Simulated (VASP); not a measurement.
Calculation: PBEsol GGA, VASP's PBE PAW potentials (set 64) (plane waves; VASP).

A VASP calculation is set up with these files.

File POSCAR:
```
TlBr
1
    3.9900000000     0.0000000000     0.0000000000
    0.0000000000     3.9900000000     0.0000000000
    0.0000000000     0.0000000000     3.9900000000
Tl Br
1 1
Direct
  0.0000000000   0.0000000000   0.0000000000
  0.5000000000   0.5000000000   0.5000000000
```

### INCAR
```
SYSTEM=TlBr
PREC=Accurate; ENCUT=300; LREAL=.FALSE.
LASPH=.TRUE.
EDIFF=1E-6; NELM=100; ALGO=Normal
LMAXMIX=4
ISMEAR=-1; SIGMA=0.02
GGA=PS
ISIF=2
LWAVE=.FALSE.; LCHARG=.FALSE.
```

### KPOINTS
```
Automatic mesh
0
gamma
 8 8 8
```

POTCAR, in this order: Tl_d Br (PBE.64 set). Program: vasp_std.

The run wrote:

OSZICAR:
```
       N       E                     dE             d eps       ncg     rms          rms(c)
DAV:   1     0.658095048968E+02    0.65810E+02   -0.75175E+03  1092   0.784E+02
DAV:   2    -0.371028845708E+01   -0.69520E+02   -0.67554E+02  1226   0.187E+02
DAV:   3    -0.625003661108E+01   -0.25397E+01   -0.25367E+01  1094   0.326E+01
DAV:   4    -0.626076089530E+01   -0.10724E-01   -0.10724E-01  1154   0.269E+00
DAV:   5    -0.626085125849E+01   -0.90363E-04   -0.90363E-04  1112   0.238E-01    0.284E+00
DAV:   6    -0.604260629812E+01    0.21824E+00   -0.39049E-01  1128   0.354E+00    0.162E+00
DAV:   7    -0.602005371488E+01    0.22553E-01   -0.12088E-01  1022   0.172E+00    0.856E-01
DAV:   8    -0.601971419312E+01    0.33952E-03   -0.15262E-02  1046   0.895E-01    0.144E-01
DAV:   9    -0.601950284928E+01    0.21134E-03   -0.13430E-03  1158   0.216E-01    0.674E-02
DAV:  10    -0.601958254659E+01   -0.79697E-04   -0.19888E-04  1034   0.787E-02    0.178E-02
DAV:  11    -0.601957764508E+01    0.49015E-05   -0.24018E-05  1052   0.343E-02    0.513E-03
DAV:  12    -0.601957811279E+01   -0.46772E-06   -0.20388E-06   992   0.100E-02
   1 F= -.60195781E+01 E0= -.60195781E+01  d E =-.288879E-11
```

**OUTCAR**
```
------------------------ aborting loop because EDIFF is reached ----------------------------------------
  FORCE on cell =-STRESS in cart. coord.  units (eV):
  Direction    XX          YY          ZZ          XY          YZ          ZX
  --------------------------------------------------------------------------------------
  Total       -0.6307411     -0.6307411     -0.6307411      0.0000000      0.0000000      0.0000000
  in kB      -15.9090048    -15.9090048    -15.9090048      0.0000000      0.0000000      0.0000000
  external PRESSURE =     -15.9090048 kB  Pullay stress =       0.0000000 kB
  volume of cell :       63.52
      direct lattice vectors                 reciprocal lattice vectors
     3.990000000  0.000000000  0.000000000     0.250626566  0.000000000  0.000000000
     0.000000000  3.990000000  0.000000000     0.000000000  0.250626566  0.000000000
     0.000000000  0.000000000  3.990000000     0.000000000  0.000000000  0.250626566
  FREE ENERGIE OF THE ION-ELECTRON SYSTEM (eV)
  ---------------------------------------------------
  free  energy   TOTEN  =        -6.0195781128 eV

  energy  without entropy=       -6.0195781128  energy(sigma->0) =       -6.01957811
```
(Selected blocks of OUTCAR.)

At this cut-off the stress carries a Pulay error, which pulls relaxed volumes low.

The structure is a typed TlBr crystal (Pm-3m). The cell was not relaxed at this level. The run is one of a series of settings (GGA = PS against the base run), some of them coarse on purpose.
